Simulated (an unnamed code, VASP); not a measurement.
**KZnI3 (perovskite type (invented)): VASP beside the unnamed code**

Aim: how closely do two programs agree when they are given the same cell, functional and k mesh? The cell is generated by rule, not measured, and may not be a known phase. The cell is taken from a series of runs on this material, whose earlier steps may have relaxed, scaled, displaced or heated it; both programs get it as it stands.

Main program and level: unnamed code; plane waves, with VASP 6.6.1 beside it; PBEsol.

## 1. The starting structure

The structure is cubic, space group Pm-3m (No. 221). The conventional cell has a = 5.625 Å, b = 5.625 Å, c = 5.625 Å, α = 90.00°, β = 90.00°, γ = 90.00°. K has 12 I at 3.98 Å nearest. Nearest to Zn lie 6 I at 2.81 Å. I has 2 Zn at 2.81 Å and 4 K at 3.98 Å nearest. Farther neighbours and most contacts between anions are not listed.

## 2. The unnamed code: relaxation of cell and atoms, PBEsol

The unnamed code runs on its default PAW (the set named soft_2) files.

The relaxed volume is the usual yardstick between codes: in a stiff, nearly cubic crystal its relative difference is about their pressure difference at one cell divided by the bulk modulus.

input.yaml

```yaml
crystal:
  lattice:
    - [5.6250642411, 0.0, 0.0]
    - [0.0, 5.6250642411, 0.0]
    - [0.0, 0.0, 5.6250642411]
  atoms:
    - { symbol: K, position: [0.0, 0.0, 0.0] }
    - { symbol: Zn, position: [0.5, 0.5, 0.5] }
    - { symbol: I, position: [0.5, 0.5, 0.0] }
    - { symbol: I, position: [0.5, 0.0, 0.5] }
    - { symbol: I, position: [0.0, 0.5, 0.5] }
kpoints:
  mp_grid: { grid: [6, 6, 6] }
hamiltonian:
  xc: pbesol
scf:
  occupations: { method: gaussian, width: 0.1 }
output:
  forces: true
  stress: true
  eigenvalues: true
  write_density: true
  write_potential: true
  elf: true
  volumetric_format: npy
relax:
  adjacent_minimum: "off"
  f_tol: 0.005
  max_steps: 80
  cell: { stress_tol: 0.05 }
```

Run with:

```bash
$ dft run input.yaml --threads 4 --pin off --max-ram 9216MiB --backend cpu --events-out ev --progress --plain --runs-dir out
```

Numbers of over 12 decimals in the logs are rounded to 6 here.

Log:

```text
Engine: dft, x86_64-unknown-linux-gnu
Pseudopotentials: kind: paw
Pseudopotential: K, paw, valence charge 9, recommended cutoff 420 eV (normal), K.paw
Pseudopotential: Zn, paw, valence charge 12, recommended cutoff 420 eV (normal), Zn.paw
Pseudopotential: I, paw, valence charge 17, recommended cutoff 420 eV (normal), I.paw
Functional definition: PBEsol
  exchange = pbesol_x
  correlation = pbesol_c
Crystal: 5 atoms, lattice volume = 177.985 Å³
Basis set: ecut = 420 eV, 3431 PW (Γ), exchange–correlation on 80×80×80 points (8 copies of the dense FFT grid, shifted against one another)
Bands: 44, of which v1, the nominal top of the filled ones, is band 36 counted from 1 (35 counted from 0)
Symmetry: 48 space group operations
Space group: Pm-3m (ITA 221), of the structure as read, at distance tolerance 5.6e-5 Å
k-points: 20 of 216
Non-local potential: K, projectors of the file, l = 0: 3, l = 1: 2, l = 2: 2
Non-local potential: Zn, projectors of the file, l = 0: 2, l = 1: 2, l = 2: 3, l = 3: 1
Non-local potential: I, projectors of the file, l = 0: 2, l = 1: 2, l = 2: 2, l = 3: 2
PAW form: soft (Blöchl's): semilocal exchange-correlation on the pseudo side does not see the compensation charge
PAW frozen core: K, regenerated for the run's functional, and the local potential with it (the file was generated under x = pbe(κ = 0.804, μ = 0.219515), c = pbe(β = 0.066725))
PAW frozen core: Zn, regenerated for the run's functional, and the local potential with it (the file was generated under x = pbe(κ = 0.804, μ = 0.219515), c = pbe(β = 0.066725))
PAW frozen core: I, regenerated for the run's functional, and the local potential with it (the file was generated under x = pbe(κ = 0.804, μ = 0.219515), c = pbe(β = 0.066725))
PAW one-centre angular grid: K, 110 points (default); XC on 64 Gauss nodes
PAW one-centre angular grid: Zn, 590 points (default); XC on 64 Gauss nodes
PAW one-centre angular grid: I, 590 points (default); XC on 64 Gauss nodes
Initial density: superposition of atomic densities (neutral atoms: chi_scale 0, normalization atom), corrected by the library's trained network
Initial wavefunctions: pseudopotential atomic-orbital guess
Functional: x = pbesol(κ = 0.804, μ = 0.123457), c = pbesol(β = 0.046)
SCF iter   1: F=—  HF=-27097.647613 eV  |F-HF|=—  |Δ(HF+E_count)|=         —  Δρ=2.45e-3  dr2=1.03e-2  ethr=1.77e-3  ⟨swp⟩=11.2  Hψ=4490  notcnv=0  defer=8
preconditioner: auto → Kerker (q_TF=auto, 2.346 Å⁻¹)  [metal: Δε(μ)=0.045 eV  Ē_g=11.604 eV  σ=0.100 eV  W_gap=0.24  n_scr=32 (ndim 8)  ℏωp=17.6 eV  f_vac=0.118  D(μ)=1.00/eV (n_scr^D=0)]
SCF iter   2: F=—  HF=-27097.645472 eV  |F-HF|=—  |Δ(HF+E_count)|=   2.14e-3  Δρ=1.37e-3  dr2=4.51e-3  ethr=1.43e-5  ⟨swp⟩=2.0  Hψ=1390  notcnv=0  defer=9
SCF iter   3: F=—  HF=-27097.645733 eV  |F-HF|=—  |Δ(HF+E_count)|=   2.61e-4  Δρ=9.11e-4  dr2=1.43e-3  ethr=6.26e-6  ⟨swp⟩=2.0  Hψ=1175  notcnv=0  defer=9
SCF iter   4: F=—  HF=-27097.645312 eV  |F-HF|=—  |Δ(HF+E_count)|=   4.21e-4  Δρ=2.66e-4  dr2=3.16e-4  ethr=1.98e-6  ⟨swp⟩=2.0  Hψ=1044  notcnv=0  defer=9
SCF iter   5: F=—  HF=-27097.645338 eV  |F-HF|=—  |Δ(HF+E_count)|=   2.60e-5  Δρ=1.27e-4  dr2=1.20e-4  ethr=4.39e-7  ⟨swp⟩=2.0  Hψ=1500  notcnv=0  defer=9
SCF iter   6: F=—  HF=-27097.645320 eV  |F-HF|=—  |Δ(HF+E_count)|=   1.81e-5  Δρ=1.02e-4  dr2=4.30e-5  ethr=1.67e-7  ⟨swp⟩=2.0  Hψ=1556  notcnv=0  defer=9
SCF iter   7: F=—  HF=-27097.645305 eV  |F-HF|=—  |Δ(HF+E_count)|=   1.55e-5  Δρ=3.42e-5  dr2=5.31e-6  ethr=5.97e-8  ⟨swp⟩=3.0  Hψ=1616  notcnv=0  defer=9
SCF iter   8: F=—  HF=-27097.645304 eV  |F-HF|=—  |Δ(HF+E_count)|=   6.36e-7  Δρ=8.27e-6  dr2=1.47e-7  ethr=7.38e-9  ⟨swp⟩=2.0  Hψ=1236  notcnv=0  defer=9
SCF iter   9: F=-27097.645304 eV  HF=-27097.645304 eV  |F-HF|=3.37e-9  |Δ(HF+E_count)|=   1.47e-7  Δρ=2.27e-6  dr2=1.51e-8  ethr=1.39e-10  ⟨swp⟩=16.7  Hψ=6610  notcnv=0
SCF 1 converged in 9 iterations: F = -27097.645304 eV  dr2 = 1.51e-8
  greatest PAW one-centre occupation: 0.999 electrons in one spin orbital (limit 2), on the I atom at site 3 (counted from 0), in its partial waves of l = 2
relax step   1: F+E_penalty+E_count = -27097.64530423 eV  Δ(F+E_penalty+E_count) = +0.000e0 eV  max|allowed force component| = 5.748e-29 eV/Å  Δτ_max = 0.0000 Å  P = -0.026 GPa  Ω = 177.985 Å³  (9 SCF iters, dr2 threshold 1.00e-7 eV, accepted)
Initial density: handed on by an earlier stage of this run
Initial wavefunctions: pseudopotential atomic-orbital guess (no wavefunctions were taken with the density)
iter 1 solved again at ethr=2.53e-7 eV; its pass at ethr=3.10e-3 eV (dr2=1.82e-4 eV) is discarded
SCF iter   1: F=—  HF=-27097.645297 eV  |F-HF|=—  |Δ(HF+E_count)|=         —  Δρ=2.47e-6  dr2=1.71e-8  ethr=2.53e-7  ⟨swp⟩=3.1  Hψ=6529  notcnv=0
eigensolver tolerance schedule: the retry pair's looser diagonalisation over-reported the residual by 10671.85 of it (diagonalisation noise at 6.83 of the residual, at the tolerance the schedule requests for it); recorded, not acted on — ethr = c·dr2/N_el stays at c = 1.0e-1
preconditioner: auto → Kerker (q_TF=auto, 2.346 Å⁻¹)  [metal: Δε(μ)=0.052 eV  Ē_g=11.624 eV  σ=0.100 eV  W_gap=0.28  n_scr=32 (ndim 8)  ℏωp=17.6 eV  f_vac=0.106  D(μ)=0.98/eV (n_scr^D=0)]
SCF iter   2: F=—  HF=-27097.645304 eV  |F-HF|=—  |Δ(HF+E_count)|=   6.96e-6  Δρ=1.42e-6  dr2=6.88e-9  ethr=2.37e-11  ⟨swp⟩=3.4  Hψ=2026  notcnv=0
SCF iter   3: F=—  HF=-27097.645304 eV  |F-HF|=—  |Δ(HF+E_count)|=   3.87e-9  Δρ=1.10e-6  dr2=3.75e-9  ethr=9.56e-12  ⟨swp⟩=2.0  Hψ=1092  notcnv=0
SCF iter   4: F=—  HF=-27097.645304 eV  |F-HF|=—  |Δ(HF+E_count)|=   1.53e-9  Δρ=4.32e-7  dr2=4.62e-10  ethr=5.21e-12  ⟨swp⟩=2.0  Hψ=1272  notcnv=0
SCF iter   5: F=—  HF=-27097.645304 eV  |F-HF|=—  |Δ(HF+E_count)|=  5.46e-11  Δρ=2.19e-7  dr2=1.92e-10  ethr=1.00e-12  ⟨swp⟩=2.6  Hψ=1516  notcnv=0
SCF iter   6: F=-27097.645304 eV  HF=-27097.645304 eV  |F-HF|=0.00e0  |Δ(HF+E_count)|=  2.91e-11  Δρ=8.62e-8  dr2=4.16e-11  ethr=1.00e-12  ⟨swp⟩=8.2  Hψ=4608  notcnv=0
SCF 2 converged in 6 iterations: F = -27097.645304 eV  dr2 = 4.16e-11
  greatest PAW one-centre occupation: 0.999 electrons in one spin orbital (limit 2), on the I atom at site 2 (counted from 0), in its partial waves of l = 2
relax step   2: F+E_penalty+E_count = -27097.64530424 eV  Δ(F+E_penalty+E_count) = -6.083e-9 eV  max|allowed force component| = 4.949e-29 eV/Å  Δτ_max = 0.0000 Å  P = -0.026 GPa  Ω = 177.985 Å³  stress off target by 2.63e-2 GPa  SCF on the basis re-selected at this cell (its energy is not comparable with the rows above)  (6 SCF iters)
basis re-selected at this cell: Δ(F+E_penalty+E_count) = -6.083e-9 eV, ΔP = +0.000 GPa vs the last step (what re-selecting the basis moved, of the pressure what is left beyond the Pulay correction that the steps carried, after the strain that the cell walked since its last selection, with what the two solves' SCF thresholds leave and, on support functions, any second-order correction that the steps lacked; it is no m [...]
SCF converged after 6 iterations
Free energy (F): -27097.645304 eV
Harris-Foulkes:  -27097.645304 eV  (|F-HF|=0.00e0)
Internal energy: -27097.640402 eV  (E = F + TS)
E sigma→0 (E₀):  -27097.642853 eV
Entropy (-TS):   -0.004902 eV (-0.980 meV/atom)
Fermi energy:    5.119662 eV
--- Per-component energies (eV) ---
  E_band       = -1262.622899
  E_kinetic    = 952.307855
  E_local      = -9076.230303  (includes V_loc(G=0)·N_el)
  E_nonlocal   = 364.978235
  E_hartree    = 4388.863462
  E_xc         = -649.416490
  E_vxc        = -599.854596  (∫ρ·V_xc dr)
  E_paw        = -16765.228564  (= ΣΔE_a)
  E_vpaw       = -1681.550314  (= ΣTr[D̂ρ^β])
  E_aug_tail   = -0.000332  (compensation charges beyond the density's cutoff)
  E_ewald      = -6315.055931
  E_core_change = 2.141666  (= ΣΔE_core)
  E_smearing   = -0.004902  (= −TS)
  E_closure    = 0.000000  (closes the sum)
  Σ components = -27097.645304   (vs F -27097.645304, Δ=0.00e0)
--- Forces (eV/Å), atoms counted from 1 ---
  atom   1  K      0.00000000     0.00000000    -0.00000000
  atom   2  Zn     0.00000000     0.00000000    -0.00000000
  atom   3  I      0.00000000    -0.00000000     0.00000000
  atom   4  I      0.00000000    -0.00000000     0.00000000
  atom   5  I      0.00000000    -0.00000000    -0.00000000
  max |Σ_I F_I| component: 2.47e-28 eV/Å
--- Stress (GPa, compression-positive) ---
       -0.026314       0.000000      -0.000000
        0.000000      -0.026314       0.000000
        0.000000       0.000000      -0.026314
  P = ⅓ Tr σ = -0.0263 GPa (-0.263 kbar)
--- Band table (eV; the first three rows and the last of 20) ---
  k-point 0: bands = [... 32 lower, 4.0668, 4.0668, 4.4756, 4.4756, 4.4756, 8.3799, 9.8166, 9.8166, ... 4 higher]
  k-point 1: bands = [... 32 lower, 3.9844, 3.9844, 4.3993, 4.3993, 5.1281, 8.7648, 9.9820, 10.1704, ... 4 higher]
  k-point 2: bands = [... 32 lower, 3.7547, 3.8170, 4.3127, 4.3127, 6.3675, 9.5502, 10.2099, 10.7252, ... 4 higher]
  k-point 19: bands = [... 32 lower, 4.6972, 5.0756, 5.0756, 5.0756, 8.6454, 8.9527, 8.9527, 8.9527, ... 4 higher]
--- Relaxed structure (1 steps of the walk, 1 accepted, 1 SCFs on fresh bases) ---
  F+E_penalty+E_count = -27097.64530424 eV   max|allowed force component| = 4.949e-29 eV/Å   (the final SCF, on the basis selected at the relaxed cell)
  cell:  # Å, volume = 177.9846 Å³
    - [5.6250642411, 0.0, 0.0]
    - [0.0, 5.6250642411, 0.0]
    - [0.0, 0.0, 5.6250642411]
  atoms:
    - { symbol: K, position: [0.0, 0.0, 0.0] }
    - { symbol: Zn, position: [0.5, 0.5, 0.5] }
    - { symbol: I, position: [0.5, 0.5, 0.0] }
    - { symbol: I, position: [0.5, 0.0, 0.5] }
    - { symbol: I, position: [0.0, 0.5, 0.5] }
```

The job ended after 6.5 s (4 threads of Intel Xeon Platinum 8259CL at 2.50GHz (Skylake/Cascade Lake), shared host; peak memory 0.66 GiB).

(Continued in part 2 of 2.)

[Lines on the potential files, build, host, timing and source positions are cut from VASP's logs without a mark.]

[Logs are printed without paths, hosts, clocks, repeated set-up lines and the standing remarks that a program may print on its own settings, such as how far it seeks lower states.]

[Hosts, paths, dates, database ids (printed as entryN), source tags and the programs' standing remarks are cut or masked in the printed files.]

[VASP runs that did not converge can be left out without a line of their own.]
